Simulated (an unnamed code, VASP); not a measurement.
**Cross-check of Si26NiC27 (Ni_Si) between VASP and the unnamed code**

Aim: how closely do two programs agree when they are given the same cell, functional and k mesh? The cell is taken from a series of runs on this material, whose earlier steps may have relaxed, scaled, displaced or heated it; both programs get it as it stands.

Program: the unnamed code. Level of theory: plane waves, with VASP 6.6.1 beside it; r2SCAN. Results are calculated unless marked as measured.

### Step 1. Starting point

The cell holds 54 atoms: 26 Si, 27 C and 1 Ni. Its edges and angles: a = 9.242 Å, b = 9.242 Å, c = 9.242 Å, α = 60.0°, β = 60.0°, γ = 60.0°. It derives from SiC (SiC (F-43m)). Nearest the centre at fractional (0.333, 0.667, 0.667): Ni54 at 0.01 Å, C44 at 1.93 Å, C43 at 1.93 Å, C35 at 1.94 Å, C41 at 1.94 Å, Si12 at 3.08 Å, Si26 at 3.08 Å, Si11 at 3.08 Å. The cell carries charge +1.

As a file:

```cif
data_structure
_symmetry_space_group_name_H-M 'P 1'
_symmetry_Int_Tables_number 1
_cell_length_a 9.2417
_cell_length_b 9.2417
_cell_length_c 9.2417
_cell_angle_alpha 60.000
_cell_angle_beta 60.000
_cell_angle_gamma 60.000
_cell_volume 558.14
loop_
_atom_site_label
_atom_site_type_symbol
_atom_site_fract_x
_atom_site_fract_y
_atom_site_fract_z
_atom_site_occupancy
Si1 Si 0.99891 0.99916 0.00106 1
Si2 Si 0.99895 0.99920 0.33388 1
Si3 Si 0.00038 0.00153 0.66552 1
Si4 Si 0.99895 0.33198 0.00110 1
Si5 Si 0.99927 0.33229 0.33420 1
Si6 Si 0.99927 0.33230 0.66730 1
Si7 Si 0.00038 0.66362 0.00343 1
Si8 Si 0.99927 0.66540 0.33420 1
Si9 Si 0.00037 0.66367 0.66558 1
Si10 Si 0.33161 0.99916 0.00106 1
Si11 Si 0.33059 0.00153 0.33531 1
Si12 Si 0.33055 0.00149 0.66548 1
Si13 Si 0.33059 0.33341 0.00343 1
Si14 Si 0.33237 0.33230 0.33420 1
Si15 Si 0.33064 0.33340 0.66558 1
Si16 Si 0.33055 0.66358 0.00339 1
Si17 Si 0.33064 0.66367 0.33530 1
Si18 Si 0.66615 0.99918 0.00108 1
Si19 Si 0.66613 0.99916 0.33384 1
Si20 Si 0.66613 0.99916 0.66654 1
Si21 Si 0.66613 0.33194 0.00106 1
Si22 Si 0.66617 0.33198 0.33388 1
Si23 Si 0.66850 0.33341 0.66552 1
Si24 Si 0.66613 0.66464 0.00106 1
Si25 Si 0.66850 0.66362 0.33531 1
Si26 Si 0.66846 0.66358 0.66548 1
C27 C 0.08245 0.08226 0.08416 1
C28 C 0.08220 0.08277 0.41713 1
C29 C 0.08219 0.08274 0.75098 1
C30 C 0.08220 0.41523 0.08467 1
C31 C 0.08256 0.41559 0.41749 1
C32 C 0.08223 0.41526 0.75102 1
C33 C 0.08219 0.74908 0.08464 1
C34 C 0.08223 0.74912 0.41716 1
C35 C 0.07597 0.75122 0.75312 1
C36 C 0.41625 0.08182 0.08372 1
C37 C 0.41605 0.08274 0.41712 1
C38 C 0.41622 0.08177 0.75115 1
C39 C 0.41605 0.41522 0.08464 1
C40 C 0.41609 0.41526 0.41716 1
C41 C 0.41819 0.40899 0.75312 1
C42 C 0.41622 0.74925 0.08367 1
C43 C 0.41819 0.75122 0.41090 1
C44 C 0.41800 0.75103 0.75293 1
C45 C 0.74922 0.08225 0.08415 1
C46 C 0.74923 0.08226 0.41738 1
C47 C 0.74879 0.08182 0.75118 1
C48 C 0.74923 0.41548 0.08416 1
C49 C 0.74974 0.41523 0.41713 1
C50 C 0.74971 0.41522 0.75098 1
C51 C 0.74879 0.74927 0.08372 1
C52 C 0.74971 0.74908 0.41712 1
C53 C 0.74874 0.74925 0.75115 1
Ni54 Ni 0.33239 0.66542 0.66732 1
```

### Step 2. The unnamed code: single point, r2SCAN

The unnamed code runs on its PAW soft_1 files.

With cell and atoms fixed, the geometry can't cause a difference; cores, projectors, grids and the points listed under the comparison can.

Input file input.yaml:

```yaml
crystal:
  checkpoint: "../qp1_M1.relax.run"
  host: checkpoint
total_charge: 1
basis:
  ecutwfc: 500
  xc_grid: 2
hamiltonian:
  xc: r2scan
  pseudopotentials: { kind: paw, paw: { folder: soft_1 } }
kpoints:
  mp_grid: { grid: [2, 2, 2], shift: [0.5, 0.5, 0.5] }
magnetization:
  spin_polarized: true
  initial_magnetization: 1
  spin_locking: { lock_magnetization: hard }
scf:
  occupations: { method: fixed }
  max_iter: 60
output:
  forces: true
  eigenvalues: true
  charged_corrections:
    epsilon: 7.06
    static_epsilon: 10.43
    defect_position: [0.333333, 0.666667, 0.666667]
  eigenstates: { localisation: true }
  populations: true
  efg: {}
  band_densities: [{ bands: [v1, v1] }, { bands: [c1, c1] }]
  write_density: true
  write_potential: true
  volumetric_format: npy
checkpoint:
  read: "../qp1_M1.relax.run"
  write: "../qp1_M1.point.run"
  compress: false
  write_wavefunctions: false
  write_every: 100000
```

The run is started by

```sh
dft run input.yaml --threads 4 --pin off --max-ram 7536MiB --backend cpu --events-out ev --progress --plain --runs-dir out
```

Numbers of over 12 decimals in the logs are rounded to 6 here.

Output:

```text
Warning: at least one further symmetry operation maps every atom of the structure, as the run holds it, onto an atom to within 1.28e-5 (fractional), and is not used: to satisfy it, and what else the atoms miss by up to 2.00e-5, twice crystal.symmetry.tolerance (1.0e-5), an atom would have to move by the tolerance or more, and atoms are only ever moved by less. The run uses 1 unitary operations. The run imposes no operation that its atoms and lattice do not hold. Figures that only the operations left out would make equal are not made equal, and some can differ by far more than the structure misses those operations by: [rest of the remark cut]
Warning: This run holds its total moment fixed (magnetization.spin_locking.lock_magnetization: hard) and mixes its density by anderson or broyden (scf.mixing.algorithm, typed or taken by auto). Slabs with a fixed moment have converged under broyden above another state at the same moment, at the default mixing steps and at smaller ones, and under scf.lower_state_search: standard, light or off a state that such a mixer [...]
crystal.checkpoint: the structure is that of <dir>, a `relax` run, at its step 7: its result, under r2scan at a charge of 1 e; 54 atoms read, 0 with a starting moment; crystal.structure_sha256 for this input is
Engine: dft, aarch64-unknown-linux-gnu
Pseudopotentials: kind: paw
Pseudopotential: Si, paw, valence charge 4, recommended cutoff 500 eV (meta_gga), soft_1/Si.paw
Pseudopotential: C, paw, valence charge 4, recommended cutoff 500 eV (meta_gga), soft_1/C.paw
Pseudopotential: Ni, paw, valence charge 18, recommended cutoff 500 eV (meta_gga), soft_1/Ni.paw
Functional definition: r2SCAN
  parameter k0 = 0.174
  parameter k1 = 0.065
  parameter a1 = 4.9479
  exchange = r2scan_x(k0 = k0, k1 = k1, a1 = a1)
  correlation = r2scan_c
Crystal: 54 atoms, lattice volume = 558.142 Å³
Basis set: ecut = 500 eV, 14163 PW (Γ), exchange–correlation on 144×144×144 points (8 copies of the dense FFT grid, shifted against one another)
Bands: 169, of which v1, the nominal top of the filled ones, is band 115 counted from 1 (114 counted from 0)
Symmetry: 1 space group operations
Space group: P1 (ITA 1), of the structure as read, at distance tolerance 8.2e-5 Å
Magnetic group: BNS 1.1 (UNI 1), of the structure as read, at distance tolerance 8.2e-5 Å
k-points: 4 of 8 (time reversal used)
Non-local potential: Si, projectors of the file, l = 0: 2, l = 1: 2, l = 2: 1
Non-local potential: C, projectors of the file, l = 0: 2, l = 1: 2, l = 2: 1
Non-local potential: Ni, projectors of the file, l = 0: 3, l = 1: 2, l = 2: 3, l = 3: 1
PAW form: soft (Blöchl's): semilocal exchange-correlation on the pseudo side does not see the compensation charge
PAW frozen core: Si, regenerated for the run's functional (the file was generated under x = pbe(κ = 0.804, μ = 0.219515), c = pbe(β = 0.066725))
PAW frozen core: C, regenerated for the run's functional (the file was generated under x = pbe(κ = 0.804, μ = 0.219515), c = pbe(β = 0.066725))
PAW frozen core: Ni, regenerated for the run's functional (the file was generated under x = pbe(κ = 0.804, μ = 0.219515), c = pbe(β = 0.066725))
PAW one-centre angular grid: Si, 302 points (default); XC on 160 Gauss nodes
PAW one-centre angular grid: C, 302 points (default); XC on 219 of its mesh's 2255 points in the sphere
PAW one-centre angular grid: Ni, 590 points (default); XC on 160 Gauss nodes
Initial density: read from a saved state, or passed on in memory by an earlier SCF of this step, an earlier step, the calling program or the single point that the run made first
Stability of the state it starts from, as read at its close in the collinear treatment: not read, because the mixer in use, unlike msr1, does not test its closes by its own steps (another_mixer); its run was given moments
Starting moments: Σ|m| = 1 μB on 54 of 54 sites; this step starts from the density that it was given
[...]
no potential alignment in this run, which stands beside a crystal: run the host's input off dft write-host-input, and read the two finished runs by dft place-levels (neither reads a slab, a wire or a sheet, whose cell leaves a vacuum)
--- Band table (eV; the first three rows and the last of 8) ---
  k-point 0 ↑: bands = [... 111 lower, 8.7735, 9.1766, 9.1766, 9.9202, 10.3155, 10.3155, 12.4353, 12.4699, ... 50 higher]
  k-point 1 ↑: bands = [... 111 lower, 8.7718, 8.8309, 9.0856, 9.5025, 10.0412, 10.1619, 11.8609, 13.0640, ... 50 higher]
  k-point 2 ↑: bands = [... 111 lower, 8.7718, 8.8309, 9.0856, 9.5025, 10.0412, 10.1619, 11.8609, 13.0640, ... 50 higher]
  k-point 3 ↓: bands = [... 111 lower, 8.8157, 8.8751, 9.1215, 10.1070, 10.4743, 10.6417, 11.9027, 13.0798, ... 50 higher]
--- Löwdin populations: 54 sites ---
  site symbol       q [e]    m [muB]
     0     Si      2.9299     0.0002
     1      C      4.9607    -0.0008
     2     Si      2.9300     0.0003
     3      C      4.9637    -0.0011
     4     Si      2.9534     0.0072
     5      C      4.9629    -0.0020
     6     Si      2.9300     0.0003
     7      C      4.9637    -0.0011
     8     Si      2.9325    -0.0006
     9      C      4.9633     0.0010
    10     Si      2.9330    -0.0001
    11      C      4.9628    -0.0023
    12     Si      2.9534     0.0072
    13      C      4.9629    -0.0020
    14     Si      2.9330    -0.0001
    15      C      4.9628    -0.0023
    16     Si      2.9519     0.0023
    17      C      4.8435     0.0794
    18     Si      2.9338     0.0012
    19      C      4.9289    -0.0093
    20     Si      2.9534     0.0072
    21      C      4.9629    -0.0020
    22     Si      2.9511     0.0026
    23      C      4.9292     0.0040
[...]
46     Si      2.9534     0.0072
    47      C      4.9629    -0.0020
    48     Si      2.9338     0.0012
    49      C      4.9289    -0.0093
    50     Si      2.9534     0.0072
    51      C      4.9629    -0.0020
    52     Si      2.9511     0.0026
    53      C      4.9292     0.0040
  spilling = 0.009502 (of n_electrons = 229.000000)
--- Band densities, each state counted as filled ---
  window                                       electrons  max residual (eV)  cut levels
  bands: [v1, v1]                    1.000000 + 1.000000             3.4e-5           0
  bands: [c1, c1]                    1.000000 + 1.000000             3.3e-5           2
```

Elapsed: 57 s, on 4 threads of Arm Neoverse V1, shared host; peak memory 2.8 GiB.

### Step 3. VASP: single point, r2SCAN

The same cell, functional and mesh now go to VASP, with its own data sets.

Lines of VASP's logs that name or quote its potential files are left out.

Input file INCAR:

```
SYSTEM = Si26NiC27
PREC = Accurate
ENCUT = 580
EDIFF = 1E-06
NELM = 200
ISMEAR = 0
SIGMA = 0.01
LREAL = Auto
ALGO = Normal
METAGGA = R2SCAN
LASPH = .TRUE.
NELECT = 221
NBANDS = 152
ISPIN = 2
MAGMOM = 0 0 0 0 -0 -0 0 -0 0 0 0 0 0 -0 0 0 0 0 0 0 0 0 0 0 0 0 -0 -0 -0 -0 0 -0 -0 -0 0.03 -0.01 -0 0 -0 -0 0.03 0 0.03 0.04 -0 -0 -0.01 -0 -0 -0 -0.01 -0 0 0.63
LMAXMIX = 4
LORBIT = 11
LWAVE = .FALSE.
LCHARG = .FALSE.
ISIF = 2
ISYM = 0
NUPDOWN = 1
GGA_COMPAT = .FALSE.
LMIXTAU = .TRUE.
KPAR = 4
```

Input file POSCAR:

```
Si26NiC27
1.0
    0.0000000000      6.5348887282      6.5348887282
    6.5348887282      0.0000000000      6.5348887282
    6.5348887282      6.5348887282      0.0000000000
Si C Ni
26 27 1
Direct
    0.9989104149      0.9991578972      0.0010597035
    0.9989470758      0.9991961484      0.3338775051
    0.0003829574      0.0015281598      0.6655190653
    0.9989470758      0.3319756988      0.0010979547
    0.9992660165      0.3322946395      0.3341964458
    0.9992681587      0.3322967817      0.6673019424
    0.0003829574      0.6636172590      0.0034299661
    0.9992681587      0.6654001361      0.3341985880
    0.0003674849      0.6636734968      0.6655753032
    0.3316108611      0.9991595808      0.0010613871
    0.3305886360      0.0015281598      0.3353133868
    0.3305511192      0.0014896269      0.6654815485
    0.3305886360      0.3334115804      0.0034299661
    0.3323715131      0.3322967817      0.3341985880
    0.3306448738      0.3333961079      0.6655753032
    0.3305511192      0.6635797422      0.0033914332
    0.3306448738      0.6636734968      0.3352979142
    0.6661473783      0.9991760013      0.0010778076
    0.6661292741      0.9991578972      0.3338408442
    0.6661309578      0.9991595808      0.6665412904
    0.6661292741      0.3319390379      0.0010597035
    0.6661675254      0.3319756988      0.3338775051
    0.6684995368      0.3334115804      0.6655190653
    0.6661309578      0.6646394841      0.0010613871
    0.6684995368      0.6636172590      0.3353133868
    0.6684610039      0.6635797422      0.6654815485
    0.0824523983      0.0822602600      0.0841620663
    0.0821994560      0.0827703399      0.4171298853
    0.0821938983      0.0827416356      0.7509794573
    0.0821994560      0.4152280790      0.0846721462
    0.0825591147      0.4155877377      0.4174895440
    0.0822294149      0.4152580379      0.7510225013
    0.0821938983      0.7490776510      0.0846434419
    0.0822294149      0.7491206950      0.4171598442
    0.0759662879      0.7512159616      0.7531177679
    0.4162453076      0.0818189084      0.0837207147
    0.4160490280      0.0827416356      0.4171243276
    0.4162243440      0.0817686926      0.7511547733
    0.4160490280      0.4152225213      0.0846434419
    0.4160920720      0.4152580379      0.4171598442
    0.4181873386      0.4089949109      0.7531177679
    0.4162243440      0.7492529670      0.0836704989
    0.4181873386      0.7512159616      0.4108967172
    0.4180008266      0.7510294496      0.7529312559
    0.7492191075      0.0822477305      0.0841495368
    0.7492316370      0.0822602600      0.4173828276
    0.7487902853      0.0818189084      0.7511757369
    0.7492316370      0.4154810213      0.0841620663
    0.7497417169      0.4152280790      0.4171298853
    0.7497130126      0.4152225213      0.7509794573
    0.7487902853      0.7492739306      0.0837207147
    0.7497130126      0.7490776510      0.4171243276
    0.7487400696      0.7492529670      0.7511547733
    0.3323939680      0.6654225910      0.6673243973
```

Input file KPOINTS:

```
Points of the shifted mesh
8
Reciprocal
 0.2500000000  0.2500000000  0.2500000000 1
 0.2500000000  0.2500000000  0.7500000000 1
 0.2500000000  0.7500000000  0.2500000000 1
 0.2500000000  0.7500000000  0.7500000000 1
 0.7500000000  0.2500000000  0.2500000000 1
 0.7500000000  0.2500000000  0.7500000000 1
 0.7500000000  0.7500000000  0.2500000000 1
 0.7500000000  0.7500000000  0.7500000000 1
```

PAW data sets: Si, C and Ni (PBE family, release 64).

The run is started by

```sh
mpirun -np 8 vasp_std
```

Output:

```text
[banner, memory and clock lines left out]
running    8 mpi-ranks, on    1 nodes
[...]
|                                                                             |
|           W    W    AA    RRRRR   N    N  II  N    N   GGGG   !!!           |
|           W    W   A  A   R    R  NN   N  II  NN   N  G    G  !!!           |
|           W    W  A    A  R    R  N N  N  II  N N  N  G       !!!           |
|           W WW W  AAAAAA  RRRRR   N  N N  II  N  N N  G  GGG   !            |
|           WW  WW  A    A  R   R   N   NN  II  N   NN  G    G                |
|           W    W  A    A  R    R  N    N  II  N    N   GGGG   !!!           |
|                                                                             |
|     For optimal performance we recommend to set                             |
|       NCORE = 2 up to number-of-cores-per-socket                            |
|     NCORE specifies how many cores store one orbital (NPAR=cpu/NCORE).      |
|     This setting can greatly improve the performance of VASP for DFT.       |
[...]
DAV:   5    -0.619077927744E+03   -0.20873E+00   -0.20836E+00  6768   0.370E+00BRMIX: very serious problems
 the old and the new charge density differ
 old charge density:   222.00000 new  221.00000
BRMIX: very serious problems
 the old and the new charge density differ
 old charge density:   222.00000 new  221.00000
BRMIX: very serious problems
 the old and the new charge density differ
 old charge density:   222.00000 new  221.00000
BRMIX: very serious problems
 the old and the new charge density differ
 old charge density:   222.00000 new  221.00000
    0.620E+01
DAV:   6    -0.607264447238E+03    0.11813E+02   -0.69259E+02  6048   0.113E+02    0.129E+02
DAV:   7    -0.573565254481E+03    0.33699E+02   -0.16625E+02  5568   0.268E+01    0.536E+01
DAV:   8    -0.525975034826E+03    0.47590E+02   -0.69406E+01  6136   0.625E+01    0.203E+01
DAV:   9    -0.528296184018E+03   -0.23211E+01   -0.20977E+01  6232   0.133E+01    0.129E+01
[...]
DAV:  18    -0.529300415084E+03   -0.25499E-04   -0.33064E-04  6680   0.602E-02    0.351E-02
DAV:  19    -0.529300424212E+03   -0.91286E-05   -0.42401E-05  5768   0.183E-02    0.149E-02
DAV:  20    -0.529300424959E+03   -0.74686E-06   -0.40165E-06  4960   0.103E-02
   1 F= -.52930042E+03 E0= -.52930042E+03  d E =-.308217E-13  mag=     1.0000
```

Hardware: 8 MPI ranks of Intel Xeon 6975P-C (Granite Rapids), shared host.

From OUTCAR (step 3):

```text
  FREE ENERGIE OF THE ION-ELECTRON SYSTEM (eV)
  ---------------------------------------------------
  free  energy   TOTEN  =      -529.3004249591 eV

  energy  without entropy=     -529.3004249591  energy(sigma->0) =     -529.30042496

 magnetization (x)
# of ion       s       p       d       tot
------------------------------------------
    1        0.000   0.000   0.000   0.000
    2        0.000   0.000   0.000   0.000
    3        0.001   0.001   0.000   0.002
    4        0.000   0.000   0.000   0.000
    5       -0.000  -0.000   0.000  -0.000
    6        0.000  -0.000   0.000  -0.000
    7        0.001   0.001   0.000   0.002
    8        0.000  -0.000   0.000  -0.000
    9        0.001   0.001   0.000   0.001
   10        0.000   0.000   0.000   0.000
   11        0.001   0.001   0.000   0.002
   12        0.001   0.002   0.000   0.002
   13        0.001   0.001   0.000   0.002
[...]
--------------------------------------------------
tot          0.048   0.145   0.585   0.778
```

The run ends at a pressure of -3.27 GPa, with forces up to 0.056 eV/Å.

### Step 4. Side by side

Known differences besides the potentials themselves: VASP starts from the moments at which the unnamed code ended; VASP keeps PBE cores, the unnamed code makes them for the functional; fixed occupations in the unnamed code, narrow Gaussian smearing in VASP; the cutoff is 500 eV in the unnamed code and 580 eV in VASP (PREC = Accurate, projectors in real space); site moments are counted in spheres of each program's own size. Total energies have different zeros and are not compared.

Both answers:

```csv
quantity,unnamed code,VASP,difference
"total moment, fixed by the input (μB)",1.00,1.00,0.00
moment on Ni54 (μB),0.63,0.65,-0.02
```

The largest component of a force difference here is 32 meV/Å. The cell carries a charge of +1 e against a uniform background, so its pressure also hangs on how the neutralising background is counted, and in a defect's cell a gap may be the spacing between its levels.

### Step 5. Results

```yaml
difference_in_moment_on_ni54_single_point_r2scan: -0.018 μB
r_m_s_force_difference_single_point_r2scan: 9.4 meV/Å
```

The r.m.s. force difference is 9.4 meV/Å (single point, r2SCAN), within the 12 meV/Å picked in this series as the mark of a large difference. The data sets hold unlike numbers of valence electrons (229 in the unnamed code and 221 in VASP), so part of the differences may come from the potentials. How closely two codes agree says nothing of how well the functional describes the real material.

[Lines on the potential files, build, host, timing and source positions are cut from VASP's logs without a mark.]

[Logs are printed without paths, hosts, clocks, repeated set-up lines and the standing remarks that a program may print on its own settings, such as how far it seeks lower states.]

[Hosts, paths, dates, database ids (printed as entryN), source tags and the programs' standing remarks are cut or masked in the printed files.]

[VASP runs that did not converge can be left out without a line of their own.]
